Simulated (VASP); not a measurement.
## Si63P (a cell with a defect): hyperfine couplings with PBE

Crystal: Si63P (a cell with a defect).

```
P Si
1.0
    11.18786    0.00000    0.00000
     0.00000   11.18786    0.00000
     0.00000    0.00000   10.61044
P Si
1 63
Cartesian
  0.0000 0.0000 0.0000
  11.1744 2.7912 2.6414
  2.7912 11.1744 2.6414
  2.7983 2.7983 10.5983
  1.4065 1.4065 1.3221
  1.4037 4.1841 3.9696
  4.1841 1.4037 3.9696
  4.1916 4.1916 1.3294
  0.0000 0.0000 5.3052
  0.0135 2.7912 7.9690
  2.7912 0.0135 7.9690
  2.7983 2.7983 5.3041
  1.4007 1.4007 6.6303
  1.4026 4.1995 9.2828
  4.1995 1.4026 9.2828
  4.1964 4.1964 6.6358
  0.0000 5.5939 0.0000
  0.0135 8.3967 2.6414
  2.7993 5.5891 2.6489
  2.7983 8.3895 0.0122
  1.4026 6.9884 1.3277
  1.4007 9.7871 3.9801
  4.1964 6.9915 3.9746
  4.1995 9.7852 1.3277
  0.0000 5.5939 5.3052
  11.1744 8.3967 7.9690
  2.7993 5.5987 7.9615
  2.7983 8.3896 5.3063
  1.4037 7.0038 6.6408
  1.4065 9.7814 9.2883
  4.1916 6.9963 9.2810
  4.1841 9.7841 6.6408
  5.5939 0.0000 0.0000
  5.5891 2.7993 2.6489
  8.3967 0.0135 2.6414
  8.3895 2.7983 0.0122
  6.9884 1.4026 1.3277
  6.9915 4.1964 3.9746
  9.7871 1.4007 3.9801
  9.7852 4.1995 1.3277
  5.5939 0.0000 5.3052
  5.5987 2.7993 7.9615
  8.3967 11.1744 7.9690
  8.3896 2.7983 5.3063
  7.0038 1.4037 6.6408
  6.9963 4.1916 9.2810
  9.7814 1.4065 9.2883
  9.7841 4.1841 6.6408
  5.5939 5.5939 0.0000
  5.5987 8.3886 2.6489
  8.3886 5.5987 2.6489
  8.3895 8.3895 10.5983
  6.9963 6.9963 1.3294
  7.0038 9.7841 3.9696
  9.7841 7.0038 3.9696
  9.7814 9.7814 1.3221
  5.5939 5.5939 5.3052
  5.5891 8.3886 7.9615
  8.3886 5.5891 7.9615
  8.3896 8.3896 5.3041
  6.9915 6.9915 6.6358
  6.9884 9.7852 9.2828
  9.7852 6.9884 9.2828
  9.7871 9.7871 6.6303
```

The cell was built by a generator and needn't be a form met in nature.

```
Program                : VASP 6.6.1
Task                   : hyperfine couplings
Functional             : PBE
Potentials or basis    : VASP PAW PBE potentials, release 64 (P, Si)
Cutoff                 : 350 eV
k mesh                 : 1 × 1 × 1
Occupations            : gaussian, width 0.01 eV
Spin                   : collinear spin, ferromagnetic start
Fixed moment           : 1 μB
Strain par             : 0.03
Further INCAR settings : ALGO = Normal; EDIFF = 1e-06
```

The pressure is -1.1 GPa and the largest force is 0.007 eV/Å. The net moment is 1.00 μB per cell and the valence electrons inside the program's atomic spheres are P 2.49; Si 1.67, 1.68, 1.64.

Forces on the atoms (eV/Å):
```
P    0.000  0.000  0.000
Si   0.000 -0.001 -0.001
Si  -0.001  0.000 -0.001
Si   0.000  0.000 -0.002
Si   0.001  0.001 -0.005
Si   0.001  0.000  0.001
Si   0.000  0.001  0.001
Si  -0.002 -0.002  0.000
Si   0.000  0.000  0.000
Si   0.000 -0.001  0.001
Si  -0.001  0.000  0.001
Si  -0.003 -0.003  0.004
Si  -0.001 -0.001  0.004
Si   0.000  0.004 -0.002
Si   0.004  0.000 -0.002
Si  -0.001 -0.001 -0.004
Si   0.000  0.000  0.000
Si   0.000  0.001 -0.001
Si  -0.004  0.000  0.006
Si   0.000  0.000  0.002
Si   0.000 -0.004  0.002
Si  -0.001  0.001 -0.004
Si  -0.001  0.001  0.004
Si   0.004  0.000  0.002
Si   0.000  0.000  0.000
Si   0.000  0.001  0.001
Si  -0.004  0.000 -0.006
Si  -0.003  0.003 -0.004
Si   0.001  0.000 -0.001
Si   0.001 -0.001  0.005
Si  -0.002  0.002  0.000
Si   0.000 -0.001 -0.001
Si   0.000  0.000  0.000
Si   0.000 -0.004  0.006
Si   0.001  0.000 -0.001
Si   0.000  0.000  0.002
Si  -0.004  0.000  0.002
Si   0.001 -0.001  0.004
Si   0.001 -0.001 -0.004
Si   0.000  0.004  0.002
Si   0.000  0.000  0.000
Si   0.000 -0.004 -0.006
Si   0.001  0.000  0.001
Si   0.003 -0.003 -0.004
Si   0.000  0.001 -0.001
Si   0.002 -0.002  0.000
Si  -0.001  0.001  0.005
Si  -0.001  0.000 -0.001
Si   0.000  0.000  0.000
Si   0.000  0.004  0.006
Si   0.004  0.000  0.006
Si   0.000  0.000 -0.002
Si   0.002  0.002  0.000
Si   0.000 -0.001  0.001
Si  -0.001  0.000  0.001
Si  -0.001 -0.001 -0.005
Si   0.000  0.000  0.000
Si   0.000  0.004 -0.006
Si   0.004  0.000 -0.006
Si   0.003  0.003  0.004
Si   0.001  0.001 -0.004
Si  -0.004  0.000 -0.002
Si   0.000 -0.004 -0.002
Si   0.001  0.001  0.004
```

Stress tensor (GPa, compression positive):
```
-2.39  0.00  0.00
 0.00 -2.39  0.00
 0.00  0.00  1.48
```

Hyperfine coupling, principal values (MHz):
```csv
atom,values
1 P,"33.0, 33.0, 33.5"
2 Si,"1.4, 1.3, 1.5"
3 Si,"1.4, 1.3, 1.5"
4 Si,"1.9, 1.8, 2.0"
5 Si,"-0.2, -0.1, 1.3"
6 Si,"0.5, 0.4, 0.7"
7 Si,"0.5, 0.4, 0.7"
8 Si,"-0.2, -0.1, 0.4"
9 Si,"1.4, 1.4, 1.5"
10 Si,"1.4, 1.3, 1.5"
11 Si,"1.4, 1.3, 1.5"
12 Si,"0.3, 0.3, 0.4"
13 Si,"-0.1, 0.1, -0.1"
14 Si,"0.3, 0.2, 0.6"
15 Si,"0.3, 0.2, 0.6"
16 Si,"-0.2, 0.0, -0.2"
17 Si,"2.1, 2.1, 2.2"
18 Si,"1.4, 1.3, 1.5"
19 Si,"2.1, 2.1, 2.2"
20 Si,"1.9, 1.8, 2.0"
21 Si,"0.3, 0.2, 0.6"
22 Si,"-0.1, 0.1, -0.1"
23 Si,"-0.2, 0.0, -0.2"
24 Si,"0.3, 0.2, 0.6"
25 Si,"9.4, 9.3, 9.5"
26 Si,"1.4, 1.3, 1.5"
27 Si,"2.1, 2.1, 2.2"
28 Si,"0.3, 0.3, 0.4"
29 Si,"0.5, 0.4, 0.7"
30 Si,"-0.2, -0.1, 1.3"
31 Si,"-0.2, -0.1, 0.4"
32 Si,"0.5, 0.4, 0.7"
33 Si,"2.1, 2.1, 2.2"
34 Si,"2.1, 2.1, 2.2"
35 Si,"1.4, 1.3, 1.5"
36 Si,"1.9, 1.8, 2.0"
37 Si,"0.3, 0.2, 0.6"
38 Si,"-0.2, 0.0, -0.2"
39 Si,"-0.1, 0.1, -0.1"
40 Si,"0.3, 0.2, 0.6"
41 Si,"9.4, 9.3, 9.5"
42 Si,"2.1, 2.1, 2.2"
43 Si,"1.4, 1.3, 1.5"
44 Si,"0.3, 0.3, 0.4"
45 Si,"0.5, 0.4, 0.7"
46 Si,"-0.2, -0.1, 0.4"
47 Si,"-0.2, -0.1, 1.3"
48 Si,"0.5, 0.4, 0.7"
49 Si,"12.2, 12.2, 12.5"
50 Si,"2.1, 2.1, 2.2"
51 Si,"2.1, 2.1, 2.2"
52 Si,"1.9, 1.8, 2.0"
53 Si,"-0.2, -0.1, 0.4"
54 Si,"0.5, 0.4, 0.7"
55 Si,"0.5, 0.4, 0.7"
56 Si,"-0.2, -0.1, 1.3"
57 Si,"1.2, 1.2, 1.3"
58 Si,"2.1, 2.1, 2.2"
59 Si,"2.1, 2.1, 2.2"
60 Si,"0.3, 0.3, 0.4"
61 Si,"-0.2, 0.0, -0.2"
62 Si,"0.3, 0.2, 0.6"
63 Si,"0.3, 0.2, 0.6"
64 Si,"-0.1, 0.1, -0.1"
```

Run time: 6.2 min on 2 MPI ranks on Intel(R) Xeon(R) 6975P-C (Granite Rapids), with other jobs on the host, peak memory 0.56 GiB a rank.

Caveat: the total moment is fixed, so each spin has its own Fermi level.
